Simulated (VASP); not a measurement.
## NbSiO4: band structure with PBE

The system is NbSiO4.

```
Nb Si O
1.0
     6.03970    0.00000    0.00000
     0.00000    2.86471    4.12623
     0.00000   -2.86471    4.12623
Nb Si O
2 2 8
Direct
  0.76762 0.98967 0.98967
  0.23238 0.98967 0.98967
  0.50000 0.63541 0.63541
  0.00000 0.34015 0.34015
  0.28519 0.75749 0.75749
  0.71481 0.75749 0.75749
  0.50000 0.28020 0.76836
  0.50000 0.76836 0.28020
  0.21764 0.22588 0.22588
  0.78236 0.22588 0.22588
  0.00000 0.22854 0.69151
  0.00000 0.69151 0.22854
```

The cell was built by a generator and needn't be a form met in nature.

```
Program                : VASP 6.6.1
Task                   : band structure
Functional             : PBE
Potentials or basis    : VASP PAW PBE potentials, release 64 (Nb_sv, Si, O)
Cutoff                 : 520 eV
k mesh                 : 4 × 6 × 6
Occupations            : gaussian, width 0.03 eV
Spin                   : no spin polarisation
Further INCAR settings : ALGO = Fast; EDIFF = 1e-06; NBANDS = 53
```

```yaml
Pressure: 0.0 GPa
Largest_force: 0.046 eV/Å
Band_gap_on_the_k_mesh: 0.48 eV, indirect (least direct gap 1.04 eV)
Band_gap_along_the_path: 0.48 eV, indirect (least direct gap 1.01 eV)
```

Forces on the atoms (eV/Å):
```
Nb   0.046  0.000  0.002
Nb  -0.046  0.000  0.002
Si   0.000  0.000  0.003
Si   0.000  0.000  0.003
O    0.004  0.000 -0.001
O   -0.004  0.000 -0.001
O    0.000 -0.012 -0.005
O    0.000  0.012 -0.005
O   -0.001  0.000  0.001
O    0.001  0.000  0.001
O    0.000  0.001  0.000
O    0.000 -0.001  0.000
```

Levels at the corners of the path, in eV from the valence-band top:
| point | band 37 | band 38 | band 39 | band 40 | band 41 | band 42 | band 43 | band 44 | band 45 | band 46 |
| --- | --- | --- | --- | --- | --- | --- | --- | --- | --- | --- |
| Γ | -3.00 | -2.89 | -2.60 | -2.57 | -1.01 | 1.12 | 1.66 | 1.82 | 1.92 | 2.96 |
| X | -3.51 | -3.38 | -3.38 | -2.77 | -0.84 | 0.73 | 1.37 | 2.05 | 2.09 | 2.91 |
| X | -3.51 | -3.38 | -3.38 | -2.77 | -0.84 | 0.73 | 1.37 | 2.05 | 2.09 | 2.91 |
| S | -3.37 | -3.11 | -3.02 | -2.76 | -0.61 | 0.97 | 1.58 | 1.76 | 2.03 | 2.97 |
| S | -3.37 | -3.11 | -3.02 | -2.76 | -0.61 | 0.97 | 1.58 | 1.76 | 2.03 | 2.97 |
| R | -3.27 | -3.17 | -3.12 | -2.91 | 0.00 | 1.13 | 1.63 | 1.69 | 1.72 | 1.82 |
| R | -3.27 | -3.17 | -3.12 | -2.91 | 0.00 | 1.13 | 1.63 | 1.69 | 1.72 | 1.82 |
| A | -3.20 | -3.08 | -3.07 | -2.86 | -0.20 | 0.89 | 1.45 | 1.50 | 1.83 | 1.92 |
| A | -3.20 | -3.08 | -3.07 | -2.86 | -0.20 | 0.89 | 1.45 | 1.50 | 1.83 | 1.92 |
| Z | -3.42 | -2.98 | -2.81 | -2.60 | -0.32 | 1.25 | 1.34 | 1.70 | 1.72 | 1.87 |
| Z | -3.42 | -2.98 | -2.81 | -2.60 | -0.32 | 1.25 | 1.34 | 1.70 | 1.72 | 1.87 |
| Γ | -3.00 | -2.89 | -2.60 | -2.57 | -1.01 | 1.12 | 1.66 | 1.82 | 1.92 | 2.96 |
| Γ | -3.00 | -2.89 | -2.60 | -2.57 | -1.01 | 1.12 | 1.66 | 1.82 | 1.92 | 2.96 |
| Y | -3.40 | -3.36 | -3.22 | -2.74 | -1.12 | 0.48 | 1.28 | 2.12 | 2.17 | 2.68 |
| Y | -3.40 | -3.36 | -3.22 | -2.74 | -1.12 | 0.48 | 1.28 | 2.12 | 2.17 | 2.68 |
| X1 | -3.51 | -3.38 | -3.38 | -2.77 | -0.84 | 0.73 | 1.37 | 2.05 | 2.09 | 2.91 |
| X1 | -3.51 | -3.38 | -3.38 | -2.77 | -0.84 | 0.73 | 1.37 | 2.05 | 2.09 | 2.91 |
| A1 | -3.20 | -3.08 | -3.07 | -2.86 | -0.20 | 0.89 | 1.45 | 1.50 | 1.83 | 1.92 |
| A1 | -3.20 | -3.08 | -3.07 | -2.86 | -0.20 | 0.89 | 1.45 | 1.50 | 1.83 | 1.92 |
| T | -3.05 | -3.03 | -2.88 | -2.86 | -0.39 | 0.83 | 1.28 | 1.64 | 1.70 | 1.82 |
| T | -3.05 | -3.03 | -2.88 | -2.86 | -0.39 | 0.83 | 1.28 | 1.64 | 1.70 | 1.82 |
| Y | -3.40 | -3.36 | -3.22 | -2.74 | -1.12 | 0.48 | 1.28 | 2.12 | 2.17 | 2.68 |
| Z | -3.42 | -2.98 | -2.81 | -2.60 | -0.32 | 1.25 | 1.34 | 1.70 | 1.72 | 1.87 |
| T | -3.05 | -3.03 | -2.88 | -2.86 | -0.39 | 0.83 | 1.28 | 1.64 | 1.70 | 1.82 |

Run time: 17 min on 2 MPI ranks on AMD EPYC 7R13 Processor (Zen 3), with other jobs on the host, peak memory 0.53 GiB a rank.

Expect the measured gap to be larger: semilocal functionals such as PBE lack the derivative discontinuity.
